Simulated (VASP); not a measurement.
# Native point defects of WS2 (Tungstenite), part 9 of 17

Which native defect is cheapest in WS2 (Tungstenite), and how does that change with the growth condition? The start is a cell from a database of measured crystal structures.

VASP 6.6.1, plane waves and PAW; the level of theory is named at each step.

So far. Step 9 (Relax the defect, with spin, 53 atoms, charge 0, defect …): Levels at the Fermi energy are partly filled: the carrier is shared among close levels or spread over a band.

The database entry behind the starting cell differs from later determinations by our own check (an axis about 1.4 % long against later determinations), so it need not match the best structure at ambient conditions.

## (11) The defect cell, 53 atoms, charge -1, defect W vacancy

Level of this step: LDA, spin-polarised, with small moments to start from; plane waves and PAW (W, S) (VASP).

This cell carries charge -1, set by NELECT and balanced by a uniform background.

Contents of INCAR:

```
SYSTEM = W17S36
PREC = Normal
ENCUT = 300
EDIFF = 1E-05
NELM = 120
ISMEAR = 0
SIGMA = 0.05
LREAL = Auto
ALGO = Fast
GGA = CA
NELECT = 319
NBANDS = 200
ISPIN = 2
MAGMOM = 0 0 0 0 0 0 0 0 0 0 0 0 0 0 0 0 0 0 0 0 0 0 0 0 0 0 0.6 0 0.6 0.6 0 0 0 0 0 0 0 0 0 0 0 0 0 0 0.6 0 0 0 0 0 0 0 0
LASPH = .TRUE.
LMAXMIX = 4
LORBIT = 11
LWAVE = True
LCHARG = .FALSE.
NCORE = 8
IBRION = 2
NSW = 50
ISIF = 2
EDIFFG = -0.03
POTIM = 0.4
MAXMIX = 40
ISYM = 0
```

Contents of POSCAR:

```
W17S36
1.0
    9.3686277393      0.0000000000      0.0000000000
   -4.6843138698      8.1134696208      0.0000000000
    0.0000000000      0.0000000000     12.1333678035
W S
17 36
Direct
    0.2248478300      0.4474824200      0.7508170100
    0.2197230800      0.7811253800      0.7511036700
    0.5549104900      0.1132598300      0.7509014100
    0.5565499700      0.4445495400      0.7513517600
    0.5555555600      0.7777777800      0.7500000000
    0.8908799400      0.1112579900      0.7492768900
    0.8888888900      0.4444444400      0.7500000000
    0.8903988000      0.7825626500      0.7524891500
    0.1111111100      0.2222222200      0.2500000000
    0.1111111100      0.5555555600      0.2500000000
    0.1111111100      0.8888888900      0.2500000000
    0.4444444400      0.2222222200      0.2500000000
    0.4444444400      0.5555555600      0.2500000000
    0.4444444400      0.8888888900      0.2500000000
    0.7777777800      0.2222222200      0.2500000000
    0.7777777800      0.5555555600      0.2500000000
    0.7777777800      0.8888888900      0.2500000000
    0.2222222200      0.1111111100      0.3788538100
    0.2222222200      0.4444444400      0.3788538100
    0.2222222200      0.7777777800      0.3788538100
    0.5555555600      0.1111111100      0.3788538100
    0.5555555600      0.4444444400      0.3788538100
    0.5555555600      0.7777777800      0.3788538100
    0.8888888900      0.1111111100      0.3788538100
    0.8888888900      0.4444444400      0.3788538100
    0.8888888900      0.7777777800      0.3788538100
    0.1099346000      0.2205737500      0.8807708200
    0.1111111100      0.5555555600      0.8788538100
    0.1151978900      0.8914023600      0.8772708000
    0.4452648500      0.2238697500      0.8800119500
    0.4444444400      0.5555555600      0.8788538100
    0.4444444400      0.8888888900      0.8788538100
    0.7777777800      0.2222222200      0.8788538100
    0.7777777800      0.5555555600      0.8788538100
    0.7777777800      0.8888888900      0.8788538100
    0.2222222200      0.1111111100      0.1211461900
    0.2222222200      0.4444444400      0.1211461900
    0.2222222200      0.7777777800      0.1211461900
    0.5555555600      0.1111111100      0.1211461900
    0.5555555600      0.4444444400      0.1211461900
    0.5555555600      0.7777777800      0.1211461900
    0.8888888900      0.1111111100      0.1211461900
    0.8888888900      0.4444444400      0.1211461900
    0.8888888900      0.7777777800      0.1211461900
    0.1103270000      0.2232497100      0.6207097100
    0.1111111100      0.5555555600      0.6211461900
    0.1090541900      0.8847333300      0.6184439800
    0.4490115700      0.2220255700      0.6210129100
    0.4444444400      0.5555555600      0.6211461900
    0.4444444400      0.8888888900      0.6211461900
    0.7777777800      0.2222222200      0.6211461900
    0.7777777800      0.5555555600      0.6211461900
    0.7777777800      0.8888888900      0.6211461900
```

Contents of KPOINTS:

```
Automatic mesh
0
Gamma
2 2 1
0 0 0
```

The projector-augmented-wave data sets are W and S (LDA family, release 64).

Launch:

```console
mpirun -np 8 vasp_std
```

The program printed:

```text
[... set-up lines as in an earlier step ...]
 entering main loop
       N       E                     dE             d eps       ncg     rms          rms(c)
DAV:   1     0.116028162205E+04    0.11603E+04   -0.10342E+05  3256   0.912E+02
DAV:   2    -0.347743521917E+03   -0.15080E+04   -0.14329E+04  4088   0.224E+02
DAV:   3    -0.466225277458E+03   -0.11848E+03   -0.11657E+03  3920   0.643E+01
DAV:   4    -0.470535848303E+03   -0.43106E+01   -0.42846E+01  4392   0.122E+01
DAV:   5    -0.470632976820E+03   -0.97129E-01   -0.96801E-01  4040   0.189E+00BRMIX: very serious problems
 the old and the new charge density differ
 old charge density:   318.00000 new  319.00003
    0.129E+02
RMM:   6    -0.448670415796E+03    0.21963E+02   -0.86662E+01  3355   0.135E+01    0.532E+01
RMM:   7    -0.446088232549E+03    0.25822E+01   -0.21691E+01  3200   0.837E+00    0.269E+01
RMM:   8    -0.445760239708E+03    0.32799E+00   -0.10203E+01  3347   0.528E+00    0.359E+00
RMM:   9    -0.445743689839E+03    0.16550E-01   -0.20899E+00  3548   0.264E+00    0.265E+00
RMM:  10    -0.445671441521E+03    0.72248E-01   -0.43483E-01  3435   0.109E+00    0.130E+00
RMM:  11    -0.445660110002E+03    0.11332E-01   -0.16243E-01  3333   0.628E-01    0.799E-01
RMM:  12    -0.445659783948E+03    0.32605E-03   -0.52297E-02  3708   0.340E-01    0.462E-01
RMM:  13    -0.445659678927E+03    0.10502E-03   -0.11085E-02  3764   0.141E-01    0.351E-01
RMM:  14    -0.445659363228E+03    0.31570E-03   -0.31114E-03  3478   0.806E-02    0.142E-01
RMM:  15    -0.445659346603E+03    0.16625E-04   -0.12807E-03  3413   0.512E-02    0.563E-02
RMM:  16    -0.445659353963E+03   -0.73595E-05   -0.32043E-04  3572   0.280E-02    0.336E-02
RMM:  17    -0.445659368260E+03   -0.14297E-04   -0.69816E-05  2730   0.124E-02    0.228E-02
RMM:  18    -0.445659374579E+03   -0.63188E-05   -0.38864E-05  2290   0.987E-03
   1 F= -.44565937E+03 E0= -.44564722E+03  d E =-.445659E+03  mag=     0.0681
 curvature:   0.00 expect dE= 0.000E+00 dE for cont linesearch  0.000E+00
 trial: gam= 0.00000 g(F)=  0.416E+00 g(S)=  0.000E+00 ort = 0.000E+00 (trialstep = 0.100E+01)
 search vector abs. value=  0.416E+00
 bond charge predicted
       N       E                     dE             d eps       ncg     rms          rms(c)
DAV:   1    -0.445785376384E+03   -0.12601E+00   -0.35379E+01  3264   0.922E+00    0.442E+00
RMM:   2    -0.445845231851E+03   -0.59855E-01   -0.79312E-01  3219   0.172E+00    0.180E+00
RMM:   3    -0.445849149187E+03   -0.39173E-02   -0.15391E-01  3432   0.669E-01    0.121E+00
RMM:   4    -0.445848647476E+03    0.50171E-03   -0.38069E-02  3586   0.278E-01    0.826E-01
RMM:   5    -0.445846714541E+03    0.19329E-02   -0.17282E-02  3270   0.195E-01    0.228E-01
RMM:   6    -0.445846701774E+03    0.12767E-04   -0.40777E-03  3478   0.107E-01    0.109E-01
RMM:   7    -0.445846634656E+03    0.67118E-04   -0.13956E-03  3518   0.501E-02    0.835E-02
RMM:   8    -0.445846638831E+03   -0.41747E-05   -0.42489E-04  3578   0.294E-02    0.322E-02
RMM:   9    -0.445846645079E+03   -0.62477E-05   -0.10204E-04  2910   0.140E-02    0.194E-02
RMM:  10    -0.445846645408E+03   -0.32973E-06   -0.30123E-05  2129   0.872E-03
   2 F= -.44584665E+03 E0= -.44583445E+03  d E =-.187271E+00  mag=     0.0340
[... from here on, the cycles between the ionic steps are left out ...]
   3 F= -.44584930E+03 E0= -.44583714E+03  d E =-.189925E+00  mag=     0.0228
   4 F= -.44587536E+03 E0= -.44586295E+03  d E =-.260588E-01  mag=     0.0029
   5 F= -.44587637E+03 E0= -.44586393E+03  d E =-.270749E-01  mag=     0.0028
   6 F= -.44588268E+03 E0= -.44587023E+03  d E =-.630734E-02  mag=     0.0266
   7 F= -.44588269E+03 E0= -.44587024E+03  d E =-.631592E-02  mag=     0.0210
   8 F= -.44588516E+03 E0= -.44587272E+03  d E =-.247159E-02  mag=     0.0305
   9 F= -.44588541E+03 E0= -.44587297E+03  d E =-.272289E-02  mag=     0.0315
  10 F= -.44588609E+03 E0= -.44587366E+03  d E =-.675454E-03  mag=     0.0420
  11 F= -.44588607E+03 E0= -.44587365E+03  d E =-.661049E-03  mag=     0.0428
 curvature:  -0.84 expect dE=-0.274E-03 dE for cont linesearch -0.139E-05
 trial: gam= 0.29029 g(F)=  0.325E-03 g(S)=  0.000E+00 ort = 0.458E-04 (trialstep = 0.115E+01)
 search vector abs. value=  0.459E-03
 bond charge predicted
       N       E                     dE             d eps       ncg     rms          rms(c)
DAV:   1    -0.445886230369E+03   -0.15100E-03   -0.30528E-02  3360   0.278E-01    0.115E-01
RMM:   2    -0.445886367458E+03   -0.13709E-03   -0.13771E-03  3200   0.681E-02    0.166E-01
RMM:   3    -0.445886362223E+03    0.52352E-05   -0.29735E-04  3165   0.285E-02    0.134E-01
RMM:   4    -0.445886369535E+03   -0.73124E-05   -0.54697E-05  2482   0.115E-02
  12 F= -.44588637E+03 E0= -.44587395E+03  d E =-.295407E-03  mag=     0.0376
 trial-energy change:   -0.000295  1 .order   -0.000255   -0.000391   -0.000119
 step:   1.3974(harm=  1.6610)  dis= 0.00212  next Energy=  -445.886383 (dE=-0.308E-03)
 reached required accuracy - stopping structural energy minimisation
 writing wavefunctions
```

Run time: 4.8 min. Hardware: 8 MPI ranks of Intel Xeon 6975P-C (Granite Rapids), shared host; peak memory 1.4 GiB.

Parts of OUTCAR (step 11):

```text
NELECT = 319

 ion  position               nearest neighbor table
   1  0.225  0.447  0.751-  31 2.36  49 2.38  28 2.38  46 2.39  45 2.41  27 2.42   5 3.10   4 3.12
                             7 3.13   6 3.14   2 3.15
   2  0.220  0.781  0.751-  29 2.32  47 2.37  32 2.39  28 2.40  50 2.41  46 2.42   8 3.09   3 3.13
                             7 3.13   1 3.15   5 3.16
   3  0.555  0.113  0.751-  48 2.35  30 2.38  33 2.38  32 2.39  51 2.40  50 2.41   4 3.10   7 3.12
                             2 3.13   5 3.15   6 3.16
   4  0.557  0.445  0.751-  34 2.37  30 2.38  31 2.38  52 2.39  48 2.40  49 2.40   3 3.10   7 3.11
                             1 3.12   5 3.13   8 3.15
   5  0.556  0.778  0.750-  35 2.39  53 2.39  49 2.39  31 2.39  50 2.39  32 2.39   1 3.10   8 3.11
                             4 3.13   6 3.13   3 3.15   2 3.16
   6  0.891  0.111  0.749-  45 2.37  53 2.38  27 2.39  51 2.39  35 2.39  33 2.40   8 3.08   7 3.13
                             5 3.13   1 3.14   3 3.16
   7  0.889  0.444  0.750-  28 2.39  46 2.39  33 2.39  51 2.39  34 2.39  52 2.39   4 3.11   3 3.12
                             2 3.13   6 3.13   1 3.13   8 3.16
   8  0.890  0.783  0.752-  35 2.35  29 2.37  53 2.39  34 2.40  47 2.41  52 2.44   6 3.08   2 3.09
                             5 3.11   4 3.15   7 3.16
   9  0.111  0.222  0.250-  24 2.39  42 2.39  37 2.39  19 2.39  18 2.39  36 2.39  17 3.12  12 3.12
                            15 3.12  11 3.12  13 3.12  10 3.12
  10  0.111  0.556  0.250-  25 2.39  43 2.39  38 2.39  20 2.39  19 2.39  37 2.39  14 3.12  13 3.12
                            16 3.12  11 3.12  15 3.12   9 3.12
  11  0.111  0.889  0.250-  26 2.39  44 2.39  36 2.39  18 2.39  38 2.39  20 2.39  16 3.12  12 3.12
                            14 3.12  17 3.12  10 3.12   9 3.12
  12  0.444  0.222  0.250-  18 2.39  36 2.39  22 2.39  40 2.39  39 2.39  21 2.39  11 3.12   9 3.12
                            14 3.12  16 3.12  15 3.12  13 3.12
  13  0.444  0.556  0.250-  19 2.39  37 2.39  23 2.39  41 2.39  40 2.39  22 2.39  10 3.12  14 3.12
[...]
52  0.778  0.556  0.621-   7 2.39   4 2.39   8 2.44
  53  0.778  0.889  0.621-   6 2.38   5 2.39   8 2.39

 E-fermi :   6.4903

 spin component 1
 k-point     1 :       0.0000    0.0000    0.0000
  band No.  band energies     occupation
    ...
    155       5.6107      1.00000
    156       5.6111      1.00000
    157       5.8994      1.00000
    158       6.4633      0.77735
    159       6.4660      0.75400
    160       6.8687      0.00000
    161       6.8803      0.00000
    162       6.9301      0.00000
    163       7.5953      0.00000
    164       7.5954      0.00000
    ...

 k-point     2 :       0.5000    0.0000    0.0000
  band No.  band energies     occupation
    ...
    156       5.5324      1.00000
    157       5.6353      1.00000
    158       5.8545      1.00000
    159       6.4033      0.99306
    160       6.4594      0.80913
    161       6.6191      0.00013
    162       6.9385      0.00000
    163       7.4285      0.00000
    164       7.4289      0.00000
    165       8.0092      0.00000
    ...

  Total       13.0679109     12.9863420     10.5469550      0.1805316      0.0059396      0.0061361
  in kB       22.7014077     22.5597071     18.3220352      0.3136172      0.0103181      0.0106595
  external PRESSURE =      21.1943834 kB  Pullay stress =       0.0000000 kB

 POSITION                                       TOTAL-FORCE (eV/Angst)
 -----------------------------------------------------------------------------------
     -0.01660      3.57668      9.10337         0.002337      0.006684      0.007074
     -1.59899      6.31372      9.09939        -0.001925      0.003140     -0.008390
      4.66998      0.93757      9.10101        -0.002866     -0.002251     -0.001998
      3.14370      3.58185      9.10786        -0.000213     -0.004983     -0.002548
      1.56034      6.31398      9.10324         0.004267     -0.000521     -0.001742
      7.82610      0.93283      9.10446         0.003126      0.005226     -0.002513
      6.24823      3.60996      9.10368         0.003501      0.001635     -0.004308
      4.71680      6.31558      9.09653         0.000775     -0.000180     -0.001081
     -0.00061      1.80268      3.03383        -0.001464      0.000647     -0.006321
     -1.56101      4.50789      3.03357        -0.000647     -0.000594     -0.006869
     -3.12367      7.21185      3.03402        -0.000265     -0.002271     -0.005247
      3.12266      1.80307      3.03373        -0.001168     -0.000301     -0.007716
      1.56150      4.50551      3.03348        -0.000764      0.000423     -0.006851
     -0.00189      7.21329      3.03321        -0.000516     -0.000131     -0.005389
      6.24572      1.80171      3.03338        -0.000842     -0.000035     -0.006504
      4.68299      4.50839      3.03359        -0.000394     -0.000494     -0.007057
      3.12471      7.21324      3.03334        -0.000968     -0.000586     -0.006686
      1.56101      0.90136      4.59733        -0.001239      0.000837      0.003569
     -0.00001      3.60404      4.59855        -0.000698     -0.000279      0.003914
     -1.56314      6.31166      4.59832        -0.000756     -0.000242      0.004098
      4.68316      0.90244      4.59816        -0.000798     -0.000222      0.003841
      3.12286      3.60465      4.59814        -0.001091     -0.000169      0.004265
      1.56198      6.31113      4.59524        -0.001135     -0.000579      0.005129
      7.80801      0.90162      4.59837        -0.000896     -0.000142      0.003762
[...]
-----------------------------------------------------------------------------------
    total drift:                                0.040816      0.023643      0.012497

  FREE ENERGIE OF THE ION-ELECTRON SYSTEM (eV)
  ---------------------------------------------------
  free  energy   TOTEN  =      -445.8863695350 eV

  energy  without entropy=     -445.8615272723  energy(sigma->0) =     -445.87394840

 magnetization (x)
# of ion       s       p       d       tot
------------------------------------------
    1        0.000   0.000   0.001   0.001
    2        0.000   0.000   0.001   0.001
    3        0.000   0.000   0.001   0.001
    4        0.000   0.000   0.001   0.001
    5       -0.000  -0.000  -0.000  -0.000
    6        0.000   0.000   0.001   0.001
    7       -0.000   0.000   0.000   0.000
    8        0.000   0.000   0.001   0.001
    9       -0.000   0.000  -0.000  -0.000
   10       -0.000  -0.000   0.000   0.000
   11       -0.000   0.000  -0.000  -0.000
   12       -0.000  -0.000  -0.000  -0.000
   13       -0.000   0.000   0.000   0.000
   14       -0.000   0.000   0.000   0.000
   15       -0.000  -0.000   0.000   0.000
   16       -0.000  -0.000   0.000   0.000
   17       -0.000   0.000   0.000   0.000
   18       -0.000   0.000   0.000   0.000
   19        0.000   0.000   0.000   0.000
   20        0.000   0.000   0.000   0.000
   21        0.000   0.000   0.000   0.000
   22        0.000   0.000   0.000   0.000
   23       -0.000   0.000   0.000   0.000
[...]
--------------------------------------------------
tot          0.001   0.023   0.006   0.031

[... 6 parts as in an earlier step ...]

[... 9 further parts left out ...]
```

Step by step:

```tsv
step	energy less that of the first step (eV)	largest force (eV/Å)
1	0.0000	1.5933
2	-0.1873	0.4735
3	-0.1899	0.4165
4	-0.2160	0.1444
5	-0.2170	0.1821
6	-0.2233	0.1008
7	-0.2233	0.1040
8	-0.2258	0.0565
9	-0.2260	0.0562
10	-0.2267	0.0345
11	-0.2267	0.0314
12	-0.2270	0.0213
```

The atoms that moved most (Å):

```tsv
atom	dx	dy	dz	length
W8	0.041	-0.034	-0.034	0.063
W1	-0.027	-0.054	-0.007	0.061
S27	0.000	0.019	-0.039	0.044
S47	-0.002	0.016	0.040	0.043
S48	-0.031	0.009	0.025	0.041
S45	0.015	-0.006	0.034	0.037
W6	0.001	0.030	0.013	0.033
S32	-0.021	0.015	-0.016	0.030
```

This step gave:

- electronic cycles: 83
- electrons: 319
- free energy (TOTEN): -445.8864 eV
- energy at zero smearing: -445.8739 eV
- Fermi energy: 6.490 eV
- moment of the cell, from the last line of the log: 0.0376 μB

Spin moment in the PAW sphere by element, in μB:

```tsv
element	atoms	mean	spread (r.m.s.)	least	largest
W	17	0.0004	0.0005	0.0000	0.0010
S	36	0.0006	0.0013	0.0000	0.0040
```

The atoms nearest the centre:

```tsv
atom	distance (Å)	spin moment in the PAW sphere (μB)
S29	2.35	0.0040
S45	2.37	0.0040
S27	2.38	0.0040
S48	2.38	0.0030
S30	2.39	0.0030
S47	2.40	0.0030
W2	3.10	0.0010
W8	3.10	0.0010
W6	3.10	0.0010
W1	3.11	0.0010
W3	3.11	0.0010
W4	3.11	0.0010
S32	3.90	0.0000
S50	3.90	0.0000
```

The run ended after 12 ionic steps, 0.227 eV below its first step, once the forces on the free atoms met EDIFFG = -0.03.

The total moment is the log's last value; OUTCAR's line is one cycle older.

The 6 first neighbours (S) lie 2.39 Å from the site in the perfect crystal and 2.38 Å on average after the relaxation (-0.4 %).

Levels at the Fermi energy are partly filled: the carrier is shared among close levels or spread over a band.

(Part 9 of 17 ends here.)

[Lines on the potential files, build, host, timing and source positions are cut from VASP's logs without a mark.]

[Logs are printed without paths, hosts, clocks, repeated set-up lines and the standing remarks that a program may print on its own settings, such as how far it seeks lower states.]

[Hosts, paths, dates, database ids (printed as entryN), source tags and the programs' standing remarks are cut or masked in the printed files.]

[In band tables of VASP the shares of atoms and orbitals are scaled to a sum of 1 inside the atoms' spheres.]

[Runs that stopped without an error message from VASP are left out.]
